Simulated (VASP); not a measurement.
# RuF2 (Fm-3m) in VASP: notebook, part 2 of 2

VASP 6.6.1. The steps go on from the part before.

### 4 Single point, PBE+U, collinear spin, ferromagnetic start

Input file INCAR:

```
SYSTEM = RuF2
ALGO     = Fast           ! electronic algorithm
EDIFF    = 1E-6           ! SCF threshold, eV
ENCUT    = 520            ! plane-wave cutoff, eV
GGA      = PE             ! functional
ISIF     = 2              ! what is computed and relaxed
ISMEAR   = 0              ! smearing method
ISPIN    = 2              ! spin polarisation
LASPH    = .TRUE.         ! aspherical terms in the spheres
LCHARG   = .TRUE.         ! write CHGCAR
LDAU     = .TRUE.         ! DFT+U
LDAUJ    = 0 0          
LDAUL    = 2 -1           ! shell
LDAUPRINT= 1            
LDAUTYPE = 2            
LDAUU    = 3 0            ! U, eV
LELF     = .TRUE.         ! ELF
LMAXMIX  = 4              ! l up to which the mixer works
LORBIT   = 11             ! projections on sites
LREAL    = .FALSE.        ! projectors in reciprocal space
LVHAR    = .TRUE.       
LWAVE    = .FALSE.        ! write WAVECAR
MAGMOM   = 1 0 0          ! initial moments
NELM     = 80             ! most SCF steps
NUPDOWN  = 1              ! fixed moment
PREC     = Accurate       ! precision mode
SIGMA    = 0.05           ! smearing width, eV
```

Input file KPOINTS:

```
k-points
0
G
  7 7 7
  0 0 0
```

Input file POSCAR:

```
RuF2
1.0
    0.0000000000      2.4087449400      2.4087449400
    2.4087449400      0.0000000000      2.4087449400
    2.4087449400      2.4087449400      0.0000000000
Ru F
1 2
Direct
    0.0000000000      0.0000000000      0.0000000000
    0.2500000000      0.2500000000      0.2500000000
    0.7500000000      0.7500000000      0.7500000000
```

Potentials or basis: VASP PAW PBE potentials, release 64 (Ru_pv, F).

Run with:

```
$ cat potpaw_PBE.64/Ru_pv/POTCAR potpaw_PBE.64/F/POTCAR > POTCAR
$ mpirun -np 1 vasp_std > vasp.out
```

OUTCAR:

```text
SYSTEM = RuF2
   EDIFF = 1E-6
   ENCUT = 520
   GGA = PE
   ISIF = 2
   ISMEAR = 0
   ISPIN = 2
   LASPH = .TRUE.
   LORBIT = 11
   LREAL = .FALSE.
   NELM = 80
   NUPDOWN = 1
   PREC = Accurate

 ion  position               nearest neighbor table
   1  0.000  0.000  0.000-   3 2.09   3 2.09   3 2.09   2 2.09   3 2.09   2 2.09   2 2.09   2 2.09

   2  0.250  0.250  0.250-   1 2.09   1 2.09   1 2.09   1 2.09
   3  0.750  0.750  0.750-   1 2.09   1 2.09   1 2.09   1 2.09

  LATTYP: Found a face centered cubic cell.
 ALAT       =     4.8174898800

  Lattice vectors:

 A1 = (   0.0000000000,   2.4087449400,   2.4087449400)
 A2 = (   2.4087449400,   0.0000000000,   2.4087449400)
 A3 = (   2.4087449400,   2.4087449400,   0.0000000000)

Analysis of symmetry for initial positions (statically):
=====================================================================
 Subroutine PRICEL returns:
 Original cell was already a primitive cell.
[... 1110 lines left out ...]
     18      20.4934      0.00000
     19      21.5149      0.00000

------------------------ aborting loop because EDIFF is reached ----------------------------------------

  FORCE on cell =-STRESS in cart. coord.  units (eV):
  Direction    XX          YY          ZZ          XY          YZ          ZX
  --------------------------------------------------------------------------------------
  -------------------------------------------------------------------------------------
  Total       11.5309236     11.5309236     11.5309236     -0.0000000      0.0000000     -0.0000000
  in kB      660.9555220    660.9555220    660.9555220     -0.0000000      0.0000000     -0.0000000
  external PRESSURE =     660.9555220 kB  Pullay stress =       0.0000000 kB

 VOLUME and BASIS-vectors are now :
 -----------------------------------------------------------------------------
  energy-cutoff  :      520.00
  volume of cell :       27.95
      direct lattice vectors                 reciprocal lattice vectors
     0.000000000  2.408744940  2.408744940    -0.207576980  0.207576980  0.207576980
     2.408744940  0.000000000  2.408744940     0.207576980 -0.207576980  0.207576980
     2.408744940  2.408744940  0.000000000     0.207576980  0.207576980 -0.207576980

 POSITION                                       TOTAL-FORCE (eV/Angst)
 -----------------------------------------------------------------------------------
      0.00000      0.00000      0.00000         0.000000      0.000000      0.000000
      1.20437      1.20437      1.20437         0.000000     -0.000000     -0.000000
      3.61312      3.61312      3.61312        -0.000000      0.000000      0.000000
 -----------------------------------------------------------------------------------
    total drift:                                0.000000      0.000000      0.000000

  FREE ENERGIE OF THE ION-ELECTRON SYSTEM (eV)
  ---------------------------------------------------
  free  energy   TOTEN  =       -10.7173170731 eV

  energy  without entropy=      -10.7132309382  energy(sigma->0) =      -10.71527401

 total charge

# of ion       s       p       d       tot
------------------------------------------
    1        0.209   6.190   6.169  12.568
    2        1.764   4.369   0.000   6.134
    3        1.764   4.369   0.000   6.134
--------------------------------------------------
tot          3.738  14.929   6.169  24.835

 magnetization (x)

# of ion       s       p       d       tot
------------------------------------------
    1        0.003   0.010   0.921   0.934
    2        0.009   0.006   0.000   0.015
    3        0.009   0.006   0.000   0.015
--------------------------------------------------
tot          0.022   0.021   0.921   0.964
```

OSZICAR:

```text
N       E                     dE             d eps       ncg     rms          rms(c)
DAV:   1     0.277000693752E+03    0.27700E+03   -0.17042E+04  1520   0.154E+03
DAV:   2    -0.115770174266E+01   -0.27816E+03   -0.27171E+03  1756   0.443E+02
DAV:   3    -0.105868627718E+02   -0.94292E+01   -0.93497E+01  1676   0.849E+01
DAV:   4    -0.106544461791E+02   -0.67583E-01   -0.67457E-01  1729   0.765E+00
DAV:   5    -0.106552100339E+02   -0.76385E-03   -0.76293E-03  1667   0.742E-01    0.257E+01
RMM:   6    -0.104600546673E+02    0.19516E+00   -0.30568E+00  1569   0.131E+01    0.166E+01
RMM:   7    -0.106214105938E+02   -0.16136E+00   -0.21645E-01  1619   0.447E+00    0.799E+00
RMM:   8    -0.107021751100E+02   -0.80765E-01   -0.46710E-02  1652   0.202E+00    0.158E+00
RMM:   9    -0.107159289383E+02   -0.13754E-01   -0.81899E-03  1674   0.851E-01    0.278E-01
RMM:  10    -0.107168450778E+02   -0.91614E-03   -0.15836E-03  1678   0.331E-01    0.121E-01
RMM:  11    -0.107171694630E+02   -0.32439E-03   -0.33699E-04  1675   0.185E-01    0.681E-02
RMM:  12    -0.107173112561E+02   -0.14179E-03   -0.11807E-04  1762   0.112E-01    0.387E-02
RMM:  13    -0.107173154639E+02   -0.42078E-05   -0.23942E-05  1737   0.421E-02    0.117E-02
RMM:  14    -0.107173168884E+02   -0.14245E-05   -0.12153E-05  1639   0.292E-02    0.565E-03
RMM:  15    -0.107173170731E+02   -0.18475E-06   -0.12057E-06  1117   0.920E-03
   1 F= -.10717317E+02 E0= -.10715274E+02  d E =-.408613E-02  mag=     1.0000
```

Run time: 32 s. Hardware: 1 thread of Intel Xeon Platinum 8375C at 2.90GHz (Ice Lake), shared host; peak memory 0.18 GiB.

What came out:

```
Free energy                                           : -10.7173 eV
Pressure                                              : 66.1 GPa
Net moment                                            : 1.00 μB per cell
Site moments                                          : Ru +0.93; F +0.01 μB
Valence electrons inside the program's atomic spheres : Ru 12.57; F 6.13
```

Eigenvalues of the final occupation matrices:
| site | spin | trace | eigenvalues |
| --- | --- | --- | --- |
| site 1 d | 1 | 3.57 | 0.60 0.60 0.60 0.89 0.89 |
| site 1 d | 2 | 2.65 | 0.29 0.29 0.29 0.89 0.89 |

Caveat: the pressure on the cell as given is tens of GPa; the total moment is fixed, so each spin has its own Fermi level. The state reached can hang on the start; a lower one may exist.
